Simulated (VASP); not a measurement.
A convergence study with VASP on Ta2C (space group P-3m1): one setting is varied, all else stays as given below, so the limit is that of these other settings.

```yaml
crystal:
  lattice:
    - [3.11489, 0.00000, 0.00000]
    - [-1.55744, 2.69757, 0.00000]
    - [0.00000, 0.00000, 4.93930]
  atoms:
    - { symbol: Ta, position: [0.33333, 0.66667, 0.25390] }
    - { symbol: Ta, position: [0.66667, 0.33333, 0.74610] }
    - { symbol: C, position: [0.00000, 0.00000, 0.00000] }
```

Calculation: PBEsol GGA, VASP's PBE PAW potentials (set 64) (plane waves; VASP). The tightest run used: 700 eV cut-off, 21×21×11 Γ-centred mesh, tetrahedra with Blöchl corrections, potentials Ta_pv C.

The settings run are 3×3×2 mesh; 4×4×2 mesh; 5×5×3 mesh; 6×6×3 mesh; 7×7×4 mesh; 8×8×4 mesh; 9×9×5 mesh; 10×10×5 mesh; 11×11×6 mesh; 12×12×6 mesh; 13×13×7 mesh; 14×14×8 mesh; 15×15×8 mesh; 16×16×9 mesh; 17×17×9 mesh; 18×18×10 mesh; 19×19×10 mesh; 20×20×11 mesh; 21×21×11 mesh. From which on does the energy per atom stay within 0.002 eV/atom of the tightest run?

From 10×10×5 mesh on: it is off by 0.0010 there and by no more than 0.002 in any finer run, while 9×9×5 mesh is off by 0.0022.
```json
[
 {"setting": "3×3×2 mesh", "E (eV/atom)": "-12.2585", "pressure (GPa)": "-3.79", "largest force (eV/Å)": "0.903", "irreducible k-points": "6", "difference judged (eV/atom)": "0.0257"},
 {"setting": "4×4×2 mesh", "E (eV/atom)": "-12.2673", "pressure (GPa)": "-4.95", "largest force (eV/Å)": "0.143", "irreducible k-points": "8", "difference judged (eV/atom)": "0.0346"},
 {"setting": "5×5×3 mesh", "E (eV/atom)": "-12.2500", "pressure (GPa)": "-4.74", "largest force (eV/Å)": "0.052", "irreducible k-points": "12", "difference judged (eV/atom)": "0.0173"},
 {"setting": "6×6×3 mesh", "E (eV/atom)": "-12.2366", "pressure (GPa)": "-4.56", "largest force (eV/Å)": "0.045", "irreducible k-points": "17", "difference judged (eV/atom)": "0.0039"},
 {"setting": "7×7×4 mesh", "E (eV/atom)": "-12.2287", "pressure (GPa)": "-4.60", "largest force (eV/Å)": "0.006", "irreducible k-points": "28", "difference judged (eV/atom)": "0.0041"},
 {"setting": "8×8×4 mesh", "E (eV/atom)": "-12.2298", "pressure (GPa)": "-4.43", "largest force (eV/Å)": "0.267", "irreducible k-points": "35", "difference judged (eV/atom)": "0.0030"},
 {"setting": "9×9×5 mesh", "E (eV/atom)": "-12.2306", "pressure (GPa)": "-4.41", "largest force (eV/Å)": "0.325", "irreducible k-points": "50", "difference judged (eV/atom)": "0.0022"},
 {"setting": "10×10×5 mesh", "E (eV/atom)": "-12.2317", "pressure (GPa)": "-4.45", "largest force (eV/Å)": "0.306", "irreducible k-points": "58", "difference judged (eV/atom)": "0.0010"},
 {"setting": "11×11×6 mesh", "E (eV/atom)": "-12.2320", "pressure (GPa)": "-4.49", "largest force (eV/Å)": "0.275", "irreducible k-points": "84", "difference judged (eV/atom)": "0.0008"},
 {"setting": "12×12×6 mesh", "E (eV/atom)": "-12.2318", "pressure (GPa)": "-4.50", "largest force (eV/Å)": "0.253", "irreducible k-points": "100", "difference judged (eV/atom)": "0.0010"},
 {"setting": "13×13×7 mesh", "E (eV/atom)": "-12.2324", "pressure (GPa)": "-4.50", "largest force (eV/Å)": "0.237", "irreducible k-points": "126", "difference judged (eV/atom)": "0.0004"},
 {"setting": "14×14×8 mesh", "E (eV/atom)": "-12.2327", "pressure (GPa)": "-4.50", "largest force (eV/Å)": "0.230", "irreducible k-points": "168", "difference judged (eV/atom)": "0.0001"},
 {"setting": "15×15×8 mesh", "E (eV/atom)": "-12.2327", "pressure (GPa)": "-4.48", "largest force (eV/Å)": "0.254", "irreducible k-points": "192", "difference judged (eV/atom)": "0.0001"},
 {"setting": "16×16×9 mesh", "E (eV/atom)": "-12.2328", "pressure (GPa)": "-4.48", "largest force (eV/Å)": "0.263", "irreducible k-points": "234", "difference judged (eV/atom)": "0.0000"},
 {"setting": "17×17×9 mesh", "E (eV/atom)": "-12.2326", "pressure (GPa)": "-4.48", "largest force (eV/Å)": "0.259", "irreducible k-points": "261", "difference judged (eV/atom)": "0.0001"},
 {"setting": "18×18×10 mesh", "E (eV/atom)": "-12.2326", "pressure (GPa)": "-4.49", "largest force (eV/Å)": "0.252", "irreducible k-points": "330", "difference judged (eV/atom)": "0.0001"},
 {"setting": "19×19×10 mesh", "E (eV/atom)": "-12.2327", "pressure (GPa)": "-4.49", "largest force (eV/Å)": "0.251", "irreducible k-points": "360", "difference judged (eV/atom)": "0.0001"},
 {"setting": "20×20×11 mesh", "E (eV/atom)": "-12.2327", "pressure (GPa)": "-4.49", "largest force (eV/Å)": "0.251", "irreducible k-points": "429", "difference judged (eV/atom)": "0.0000"},
 {"setting": "21×21×11 mesh", "E (eV/atom)": "-12.2328", "pressure (GPa)": "-4.48", "largest force (eV/Å)": "0.251", "irreducible k-points": "473", "difference judged (eV/atom)": "0.0000"}
]
```

The structure comes from a computed database's Ta2C entry (P-3m1); how it stands against other phases isn't given here. The cell was not relaxed at this level.
